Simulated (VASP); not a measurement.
```
CELL_PARAMETERS angstrom
     -1.63324     1.63324     1.63324
      1.63324    -1.63324     1.63324
      1.63324     1.63324    -1.63324
ATOMIC_POSITIONS crystal
  Nb 0.00000 0.00000 0.00000
```

All values below come from PBEsol GGA, VASP's PBE PAW potentials (set 64) (plane waves; VASP). Settings: 480 eV cut-off, 18×18×18 Γ-centred mesh, first-order Methfessel-Paxton smearing of 0.10 eV, potentials Nb_sv.

Each row applies one change to this cell, which was relaxed at other settings and keeps the small stress of the first row; at a fixed cut-off the stress holds a Pulay part, so it need not integrate to ΔE exactly. Stress is in GPa, positive when the cell is compressed.

| change | ΔE (meV/atom) | σxx | σyy | σzz | largest shear component, with its sign (GPa) | largest force (eV/Å) |
|---|---|---|---|---|---|---|
| none | 0.0 | 0.46 | 0.46 | 0.46 | 0.00 | 0.000 |
| isotropic strain of +0.5 % | 1.0 | -2.21 | -2.21 | -2.21 | 0.00 | 0.000 |
| isotropic strain of -0.5 % | 3.5 | 3.30 | 3.30 | 3.30 | 0.00 | 0.000 |
| isotropic strain of +1.0 % | 6.3 | -4.69 | -4.69 | -4.69 | 0.00 | 0.000 |
| isotropic strain of -1.0 % | 11.8 | 6.31 | 6.31 | 6.31 | 0.00 | 0.000 |
| isotropic strain of +1.5 % | 15.8 | -7.04 | -7.04 | -7.04 | 0.00 | 0.000 |
| isotropic strain of -1.5 % | 25.0 | 9.47 | 9.47 | 9.47 | 0.00 | 0.000 |
| isotropic strain of +2.0 % | 29.1 | -9.24 | -9.24 | -9.24 | 0.00 | 0.000 |
| isotropic strain of -2.0 % | 43.1 | 12.78 | 12.78 | 12.78 | 0.00 | 0.000 |
| isotropic strain of +2.5 % | 46.2 | -11.32 | -11.32 | -11.32 | 0.00 | 0.000 |
| isotropic strain of -2.5 % | 66.3 | 16.27 | 16.27 | 16.27 | 0.00 | 0.000 |
| isotropic strain of +3.0 % | 66.9 | -13.28 | -13.28 | -13.28 | 0.00 | 0.000 |
| isotropic strain of -3.0 % | 94.7 | 19.96 | 19.96 | 19.96 | 0.00 | 0.000 |

Failed runs are left out, and for metals the shear rows, which the mesh's noise covers.

The compound is Nb in the bcc structure.
